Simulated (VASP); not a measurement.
Level of theory: PBE GGA, VASP's PBE PAW potentials (set 64) (plane waves; VASP).

The input files of a VASP run:

File POSCAR:
```
AgPd30
1
    7.8862452592    -0.0000000000    -0.0000000000
   -0.0000000000     7.8862452592     0.0000000000
    0.0000000000     0.0000000000     7.8862452592
Pd Ag
30 1
Direct
  0.4962240000   0.0000140000  -0.0000330000
  0.7471760000   0.2472400000  -0.0021700000
  0.7493720000  -0.0019430000   0.2467920000
 -0.0011920000  -0.0025700000   0.0029190000
  0.2534780000   0.2464430000   0.0015360000
  0.5005610000   0.5030690000   0.0012870000
  0.7503690000   0.7515610000  -0.0008750000
  0.2515000000   0.0025050000   0.2497350000
  0.7474520000   0.5001630000   0.2534360000
  0.5011530000   0.0027830000   0.5036310000
  0.7475750000   0.2480190000   0.5028800000
  0.7531330000   0.0019920000   0.7488190000
 -0.0002810000   0.5008520000  -0.0000290000
  0.2498300000   0.7495030000   0.0028570000
 -0.0024110000   0.2514470000   0.2515700000
  0.2532790000   0.4964480000   0.2511350000
  0.5010650000   0.7497050000   0.2465530000
 -0.0035590000  -0.0025490000   0.5022720000
  0.2473980000   0.2472140000   0.4988660000
  0.7498800000   0.7515250000   0.5023230000
  0.2482010000   0.0031580000   0.7463200000
  0.4990370000   0.2476840000   0.7487880000
  0.7495690000   0.4999860000   0.7493390000
 -0.0022040000   0.7478150000   0.2479360000
  0.0017670000   0.4993520000   0.5006470000
  0.2499560000   0.7494610000   0.5018110000
  0.0004340000   0.2484780000   0.7536310000
  0.2478780000   0.4972140000   0.7508860000
  0.4999380000   0.7475560000   0.7469870000
  0.0003050000   0.7483750000   0.7469390000
  0.5033970000   0.2523420000   0.2537280000
```

### INCAR
```
ALGO = Fast
EDIFF = 1E-5
EDIFFG = -0.03
ENCUT = 400
GGA = PE
IBRION = 2
ISIF = 2
ISMEAR = 1
ISYM = 0
LASPH = .TRUE.
LCHARG = .FALSE.
LMAXMIX = 4
LREAL = Auto
LWAVE = .FALSE.
NELM = 100
NELMIN = 4
NSW = 60
PREC = Normal
SIGMA = 0.1
SYSTEM = AgPd30
```

### KPOINTS
```
Automatic mesh
0
Monkhorst-Pack
2 2 2
0 0 0
```

POTCAR, in this order: Pd Ag (PBE.64 set). Program: vasp_std.

Output

### OUTCAR
```
 ion  position               nearest neighbor table
   1  0.496  0.000  1.000-   5 2.73   8 2.76  14 2.77  17 2.77   2 2.78  22 2.78   3 2.79  21 2.80
                             7 2.80  29 2.82  31 2.82  12 2.83
   2  0.747  0.247  0.998-  12 2.76  22 2.77  27 2.77   3 2.78   1 2.78  31 2.79  23 2.80   4 2.80
                             6 2.80  15 2.81  13 2.82   9 2.84
   3  0.749  0.998  0.247-   4 2.75   7 2.76  17 2.77   2 2.78  24 2.78   1 2.79  31 2.79  15 2.80
                            20 2.80  18 2.80  10 2.82  11 2.82
   4  0.999  0.997  0.003-   3 2.75   7 2.76  24 2.76  14 2.78   8 2.79  12 2.79  27 2.79   2 2.80
                            15 2.80   5 2.81  30 2.82  21 2.82
   5  0.253  0.246  0.002-   1 2.73   8 2.74  22 2.78  21 2.78  16 2.79  27 2.79  28 2.80  31 2.80
                             4 2.81   6 2.81  15 2.82  13 2.83
   6  0.501  0.503  0.001-  17 2.74  14 2.77  16 2.77   7 2.78  29 2.78   9 2.78  23 2.79   2 2.80
                            28 2.81  31 2.81   5 2.81  22 2.83
   7  0.750  0.752  0.999-   3 2.76   4 2.76  24 2.77  17 2.77   6 2.78  13 2.79  12 2.79  23 2.80
                            30 2.80  29 2.80   1 2.80   9 2.82
   8  0.252  0.003  0.250-   5 2.74  19 2.75   1 2.76   4 2.79  14 2.79  31 2.80  17 2.80  15 2.80
                            10 2.81  26 2.82  18 2.83  24 2.84
   9  0.747  0.500  0.253-  31 2.74  17 2.77  24 2.78  15 2.78   6 2.78  20 2.79  25 2.80  11 2.80
                             7 2.82  13 2.82   2 2.84
  10  0.501  0.003  0.504-  22 2.73  11 2.74  21 2.76  12 2.77  19 2.78  29 2.78  31 2.79  20 2.79
                             8 2.81  26 2.81   3 2.82  17 2.84
  11  0.748  0.248  0.503-  10 2.74  12 2.74  31 2.75  22 2.76  23 2.78  18 2.79  15 2.80   9 2.80
                            27 2.81  25 2.82   3 2.82
  12  0.753  0.002  0.749-  18 2.73  11 2.74  27 2.75   2 2.76  20 2.77  10 2.77  22 2.79   4 2.79
                             7 2.79  30 2.79  29 2.83   1 2.83
  13  1.000  0.501  1.000-  24 2.76  28 2.77  27 2.78  14 2.78   7 2.79  30 2.79  23 2.79  15 2.79
                            16 2.81   9 2.82   2 2.82   5 2.83
  14  0.250  0.750  0.003-  17 2.76   1 2.77  24 2.77   6 2.77  13 2.78   4 2.78   8 2.79  16 2.80
                            28 2.81  30 2.82  29 2.82  21 2.85
  15  0.998  0.251  0.252-  25 2.77  19 2.77   9 2.78  16 2.79  13 2.79  11 2.80   3 2.80   4 2.80
                             8 2.80   2 2.81  18 2.81   5 2.82
  16  0.253  0.496  0.251-  31 2.76  19 2.77   6 2.77   5 2.79  15 2.79  25 2.79  17 2.79  14 2.80
                            26 2.81  13 2.81  24 2.83
  17  0.501  0.750  0.247-   6 2.74  14 2.76   9 2.77   3 2.77   7 2.77   1 2.77  16 2.79   8 2.80
                            20 2.81  26 2.82  10 2.84
  18  0.996  0.997  0.502-  12 2.73  20 2.75  30 2.75  21 2.77  11 2.79  19 2.79  26 2.80  27 2.80
                             3 2.80  24 2.81  15 2.81   8 2.83
  19  0.247  0.247  0.499-  21 2.74   8 2.75  16 2.77  15 2.77  25 2.78  10 2.78  18 2.79  31 2.80
                            22 2.80  27 2.80  28 2.80
  20  0.750  0.752  0.502-  18 2.75  29 2.76  30 2.76  12 2.77  23 2.78  10 2.79   9 2.79   3 2.80
...
```

OSZICAR:
```
...
       N       E                     dE             d eps       ncg     rms          rms(c)
DAV:   1    -0.157550897809E+03   -0.85744E-02   -0.10943E+01  1496   0.674E+00    0.398E-01
RMM:   2    -0.157563143614E+03   -0.12246E-01   -0.11739E-01  1488   0.102E+00    0.499E-01
RMM:   3    -0.157563996135E+03   -0.85252E-03   -0.23506E-02  1488   0.404E-01    0.430E-01
RMM:   4    -0.157563419815E+03    0.57632E-03   -0.51474E-03  1492   0.187E-01    0.203E-01
RMM:   5    -0.157563343217E+03    0.76597E-04   -0.14301E-03  1488   0.980E-02    0.192E-01
RMM:   6    -0.157563025081E+03    0.31814E-03   -0.80593E-04  1488   0.681E-02    0.158E-01
RMM:   7    -0.157562859077E+03    0.16600E-03   -0.74194E-04  1488   0.642E-02    0.801E-02
RMM:   8    -0.157562886857E+03   -0.27780E-04   -0.25551E-04  1488   0.400E-02    0.849E-02
RMM:   9    -0.157562820421E+03    0.66435E-04   -0.80080E-05  1486   0.230E-02    0.356E-02
RMM:  10    -0.157562807054E+03    0.13368E-04   -0.16745E-05   786   0.948E-03    0.198E-02
RMM:  11    -0.157562801249E+03    0.58049E-05   -0.99323E-06   780   0.692E-03
   5 F= -.15756280E+03 E0= -.15754954E+03  d E =-.204822E-01
       N       E                     dE             d eps       ncg     rms          rms(c)
DAV:   1    -0.157561470491E+03    0.13366E-02   -0.58525E+00  1488   0.493E+00    0.289E-01
RMM:   2    -0.157567900037E+03   -0.64295E-02   -0.63109E-02  1488   0.744E-01    0.339E-01
RMM:   3    -0.157568569982E+03   -0.66995E-03   -0.12639E-02  1488   0.296E-01    0.324E-01
RMM:   4    -0.157568227989E+03    0.34199E-03   -0.28030E-03  1492   0.138E-01    0.143E-01
RMM:   5    -0.157568193352E+03    0.34637E-04   -0.77230E-04  1489   0.718E-02    0.137E-01
RMM:   6    -0.157568029242E+03    0.16411E-03   -0.39111E-04  1488   0.477E-02    0.112E-01
RMM:   7    -0.157567946341E+03    0.82901E-04   -0.39668E-04  1488   0.466E-02    0.615E-02
RMM:   8    -0.157567958874E+03   -0.12533E-04   -0.14704E-04  1488   0.303E-02    0.604E-02
RMM:   9    -0.157567925158E+03    0.33716E-04   -0.45408E-05  1244   0.172E-02    0.286E-02
RMM:  10    -0.157567916281E+03    0.88768E-05   -0.99270E-06   780   0.739E-03
   6 F= -.15756792E+03 E0= -.15755521E+03  d E =-.255972E-01
       N       E                     dE             d eps       ncg     rms          rms(c)
DAV:   1    -0.157567877678E+03    0.47480E-04   -0.64062E-02  1504   0.515E-01    0.358E-02
RMM:   2    -0.157567961140E+03   -0.83462E-04   -0.76347E-04  1488   0.800E-02    0.549E-02
RMM:   3    -0.157567955829E+03    0.53110E-05   -0.16013E-04  1488   0.333E-02    0.351E-02
RMM:   4    -0.157567954428E+03    0.14005E-05   -0.39657E-05  1074   0.160E-02
   7 F= -.15756795E+03 E0= -.15755530E+03  d E =-.256354E-01
       N       E                     dE             d eps       ncg     rms          rms(c)
DAV:   1    -0.157569164247E+03   -0.12084E-02   -0.25982E+00  1488   0.328E+00    0.163E-01
RMM:   2    -0.157571876439E+03   -0.27122E-02   -0.26717E-02  1488   0.489E-01    0.189E-01
RMM:   3    -0.157572227274E+03   -0.35083E-03   -0.53682E-03  1488   0.191E-01    0.176E-01
RMM:   4    -0.157572129961E+03    0.97313E-04   -0.11172E-03  1494   0.858E-02    0.858E-02
RMM:   5    -0.157572113586E+03    0.16375E-04   -0.29875E-04  1492   0.444E-02    0.838E-02
RMM:   6    -0.157572025517E+03    0.88068E-04   -0.15327E-04  1488   0.299E-02    0.681E-02
RMM:   7    -0.157571992136E+03    0.33382E-04   -0.20208E-04  1488   0.330E-02    0.460E-02
RMM:   8    -0.157571999724E+03   -0.75878E-05   -0.89554E-05  1488   0.232E-02
   8 F= -.15757200E+03 E0= -.15755974E+03  d E =-.404530E-02
       N       E                     dE             d eps       ncg     rms          rms(c)
DAV:   1    -0.157569410506E+03    0.25816E-02   -0.33041E+00  1488   0.370E+00    0.188E-01
RMM:   2    -0.157572830782E+03   -0.34203E-02   -0.34758E-02  1488   0.554E-01    0.200E-01
RMM:   3    -0.157573387363E+03   -0.55658E-03   -0.70377E-03  1488   0.219E-01    0.212E-01
RMM:   4    -0.157573253576E+03    0.13379E-03   -0.15401E-03  1493   0.100E-01    0.960E-02
RMM:   5    -0.157573232672E+03    0.20904E-04   -0.41525E-04  1492   0.521E-02    0.875E-02
RMM:   6    -0.157573155396E+03    0.77277E-04   -0.11926E-04  1488   0.278E-02    0.716E-02
RMM:   7    -0.157573094835E+03    0.60561E-04   -0.23497E-04  1488   0.349E-02    0.520E-02
RMM:   8    -0.157573104102E+03   -0.92676E-05   -0.13984E-04  1488   0.285E-02    0.451E-02
RMM:   9    -0.157573091105E+03    0.12997E-04   -0.38835E-05  1087   0.163E-02    0.264E-02
RMM:  10    -0.157573085631E+03    0.54743E-05   -0.68066E-06   775   0.651E-03
   9 F= -.15757309E+03 E0= -.15756130E+03  d E =-.513120E-02
       N       E                     dE             d eps       ncg     rms          rms(c)
DAV:   1    -0.157573050073E+03    0.41032E-04   -0.98888E-02  1492   0.641E-01    0.274E-02
RMM:   2    -0.157573149670E+03   -0.99597E-04   -0.94830E-04  1488   0.938E-02    0.378E-02
RMM:   3    -0.157573158348E+03   -0.86775E-05   -0.18809E-04  1485   0.359E-02    0.272E-02
RMM:   4    -0.157573156292E+03    0.20556E-05   -0.37744E-05   965   0.155E-02
  10 F= -.15757316E+03 E0= -.15756128E+03  d E =-.520186E-02
       N       E                     dE             d eps       ncg     rms          rms(c)
DAV:   1    -0.157573251283E+03   -0.92935E-04   -0.14015E+00  1488   0.241E+00    0.101E-01
RMM:   2    -0.157574683453E+03   -0.14322E-02   -0.14230E-02  1488   0.358E-01    0.112E-01
RMM:   3    -0.157574908052E+03   -0.22460E-03   -0.29312E-03  1488   0.141E-01    0.100E-01
RMM:   4    -0.157574894917E+03    0.13135E-04   -0.61499E-04  1498   0.627E-02    0.583E-02
RMM:   5    -0.157574887910E+03    0.70076E-05   -0.16712E-04  1475   0.327E-02    0.545E-02
RMM:   6    -0.157574860164E+03    0.27746E-04   -0.38105E-05  1026   0.159E-02    0.471E-02
RMM:   7    -0.157574820841E+03    0.39324E-04   -0.85559E-05  1488   0.210E-02    0.337E-02
RMM:   8    -0.157574824537E+03   -0.36966E-05   -0.95189E-05  1488   0.222E-02
  11 F= -.15757482E+03 E0= -.15756310E+03  d E =-.166825E-02
       N       E                     dE             d eps       ncg     rms          rms(c)
DAV:   1    -0.157572541493E+03    0.22793E-02   -0.24882E+00  1488   0.322E+00    0.141E-01
RMM:   2    -0.157575090654E+03   -0.25492E-02   -0.25528E-02  1488   0.477E-01    0.159E-01
RMM:   3    -0.157575480939E+03   -0.39029E-03   -0.53013E-03  1488   0.189E-01    0.132E-01
RMM:   4    -0.157575458370E+03    0.22569E-04   -0.11249E-03  1494   0.851E-02    0.772E-02
RMM:   5    -0.157575446399E+03    0.11971E-04   -0.30634E-04  1488   0.442E-02    0.685E-02
RMM:   6    -0.157575406887E+03    0.39512E-04   -0.66087E-05  1474   0.210E-02    0.594E-02
RMM:   7    -0.157575338041E+03    0.68846E-04   -0.15826E-04  1488   0.283E-02    0.449E-02
RMM:   8    -0.157575338096E+03   -0.55439E-07   -0.13641E-04  1490   0.271E-02    0.369E-02
RMM:   9    -0.157575344469E+03   -0.63730E-05   -0.50138E-05  1325   0.174E-02
  12 F= -.15757534E+03 E0= -.15756381E+03  d E =-.218818E-02
       N       E                     dE             d eps       ncg     rms          rms(c)
DAV:   1    -0.157573854756E+03    0.14833E-02   -0.18335E+00  1488   0.275E+00    0.132E-01
RMM:   2    -0.157575808802E+03   -0.19540E-02   -0.19153E-02  1488   0.412E-01    0.161E-01
RMM:   3    -0.157576040657E+03   -0.23185E-03   -0.39654E-03  1488   0.164E-01    0.126E-01
RMM:   4    -0.157576024138E+03    0.16519E-04   -0.86544E-04  1493   0.748E-02    0.750E-02
RMM:   5    -0.157576006499E+03    0.17639E-04   -0.23842E-04  1488   0.396E-02    0.639E-02
RMM:   6    -0.157575971513E+03    0.34986E-04   -0.59709E-05  1476   0.200E-02    0.538E-02
RMM:   7    -0.157575928972E+03    0.42540E-04   -0.13453E-04  1488   0.261E-02    0.434E-02
RMM:   8    -0.157575929485E+03   -0.51325E-06   -0.89269E-05  1488   0.225E-02
  13 F= -.15757593E+03 E0= -.15756446E+03  d E =-.585016E-03
```

File OUTCAR:
```
------------------------ aborting loop because EDIFF is reached ----------------------------------------
  FORCE on cell =-STRESS in cart. coord.  units (eV):
  Direction    XX          YY          ZZ          XY          YZ          ZX
  --------------------------------------------------------------------------------------
  Total       -4.0391424     -5.9362056     -5.9512256     -0.0113742     -0.4878746      0.0202867
  in kB      -13.1943775    -19.3913783    -19.4404429     -0.0371552     -1.5937050      0.0662691
  external PRESSURE =     -17.3420662 kB  Pullay stress =       0.0000000 kB
  volume of cell :      490.47
      direct lattice vectors                 reciprocal lattice vectors
     7.886245259  0.000000000  0.000000000     0.126803056  0.000000000  0.000000000
     0.000000000  7.886245259  0.000000000     0.000000000  0.126803056  0.000000000
     0.000000000  0.000000000  7.886245259     0.000000000  0.000000000  0.126803056
 POSITION                                       TOTAL-FORCE (eV/Angst)
 -----------------------------------------------------------------------------------
      3.94131      7.88451      0.00580         0.004846      0.009247      0.005502
      5.90919      1.97822      7.88115        -0.010018      0.000183      0.006887
      5.90929      7.87583      1.98626        -0.006620     -0.009670     -0.005280
      7.88265      7.87802      7.88239         0.001633     -0.009235     -0.002518
      1.97162      1.97730      7.87988         0.010483      0.009079      0.006059
      3.93918      3.93705      0.00475         0.001832     -0.002070     -0.008592
      5.88575      5.89694      0.00560         0.011498      0.005162     -0.006123
      1.97267      7.87496      1.98354         0.004264     -0.003075      0.006935
      5.91730      3.94788      2.00347         0.003815      0.006601     -0.005517
      3.93980      7.88217      3.94522         0.005857      0.001061     -0.009710
      5.91739      1.99507      3.95419         0.000305      0.002586      0.003652
      5.88754      7.88549      5.90336         0.003538     -0.011592      0.007022
      7.88397      3.94664      7.87807         0.000853     -0.003556      0.003483
      1.99432      5.89835      0.00333        -0.008948     -0.004721     -0.002715
      7.88451      1.97146      1.97850        -0.000023     -0.005200     -0.001661
      1.96187      3.94912      2.00405         0.003695     -0.000995     -0.007787
      3.94001      5.86676      2.01623         0.003162      0.000216      0.001933
      7.88601      7.87210      3.95536        -0.009255     -0.003202     -0.009869
      1.96467      1.99533      3.95605        -0.000526      0.004940     -0.004797
      5.87298      5.87613      3.94376         0.003782     -0.006636     -0.002077
      1.99612      7.88449      5.90569        -0.015026     -0.004027     -0.002299
      3.94186      2.00958      5.87350        -0.004914      0.002639     -0.002126
      5.87305      3.93612      5.88177        -0.000373      0.007703     -0.003021
      7.88332      5.91166      1.97850         0.000424     -0.003484      0.002004
      7.88203      3.94948      3.95462         0.012308     -0.000869      0.001768
      2.00790      5.87729      3.94436        -0.002180     -0.010301      0.002338
      7.88297      1.97424      5.91588         0.003530     -0.003877     -0.000758
      2.00950      3.93698      5.87961        -0.003328      0.006791      0.004986
      3.94288      5.86879      5.87719        -0.009831     -0.001415     -0.007762
      7.88299      5.90110      5.90845         0.001210      0.011812      0.009609
      3.94051      2.02320      2.02918        -0.005991      0.015905      0.020434
 -----------------------------------------------------------------------------------
    total drift:                               -0.002505     -0.019692     -0.010346
  FREE ENERGIE OF THE ION-ELECTRON SYSTEM (eV)
  ---------------------------------------------------
  free  energy   TOTEN  =      -157.5759294854 eV

  energy  without entropy=     -157.5415246247  energy(sigma->0) =     -157.56446120

 reached required accuracy - stopping structural energy minimisation
```
(Selected blocks of OUTCAR.)

### CONTCAR
```
AgPd30
   1.00000000000000
     7.8862452591999999    0.0000000000000000    0.0000000000000000
     0.0000000000000000    7.8862452591999999    0.0000000000000000
     0.0000000000000000    0.0000000000000000    7.8862452591999999
  Pd              Ag
    30     1
Direct
     0.4997706687538183    0.9997799742747798    0.0007360687668523
     0.7493034813932363    0.2508447192357170    0.9993537981133662
     0.7493157026613382    0.9986794322752525    0.2518643033530476
     0.9995435460218111    0.9989564859879478    0.9995106646441652
     0.2500069160088160    0.2507271661691908    0.9991932334077459
     0.4995006918910450    0.4992301069992872    0.0006020340944876
     0.7463304703577289    0.7477503100301064    0.0007099188457644
     0.2501405021672506    0.9985687864030248    0.2515185216745972
     0.7503321399846371    0.5006028597289929    0.2540466226885435
     0.4995783132760296    0.9994826521391235    0.5002663703381309
     0.7503426742078146    0.2529814351599984    0.5014034740916539
     0.7465580831066571    0.9999039731049815    0.7485644061772175
     0.9997110502096439    0.5004461708663456    0.9989635042219476
     0.2528853428548697    0.7479283449976026    0.0004221341151443
     0.9997794200270347    0.2499866600149445    0.2508801123763984
     0.2487706801553344    0.5007608978476823    0.2541201863156805
     0.4996046851841558    0.7439234901123637    0.2556637237555305
     0.9999704406357762    0.9982064664524927    0.5015515693398348
     0.2491264202493132    0.2530133236837476    0.5016398337931620
     0.7447113791867120    0.7451110462498359    0.5000807748581676
     0.2531140713887848    0.9997779794814282    0.7488594343652148
     0.4998396129049273    0.2548206854421956    0.7447782890893510
     0.7447211693695619    0.4991118677106227    0.7458268447736588
     0.9996290017725676    0.7496159585228303    0.2508795157909565
     0.9994652322324141    0.5008056820301638    0.5014575624057677
     0.2546084856299354    0.7452586014463225    0.5001573955539602
     0.9995847449289637    0.2503390709691120    0.7501520024591033
     0.2548110739316558    0.4992212433029786    0.7455522467018302
     0.4999688546960744    0.7441809729889883    0.7452459884044192
     0.9995869810945975    0.7482779920307374    0.7492096522419396
     0.4996681637174798    0.2565476443412038    0.2573058132423415
```

The cell is a supercell with a defect, built from Pd (fcc): an Ag atom on a Pd site next to an empty Pd site. It is an end point of the hop of Ag into that vacancy, relaxed at fixed cell. The run is not spin-polarised, so no state with unpaired spins was tried.
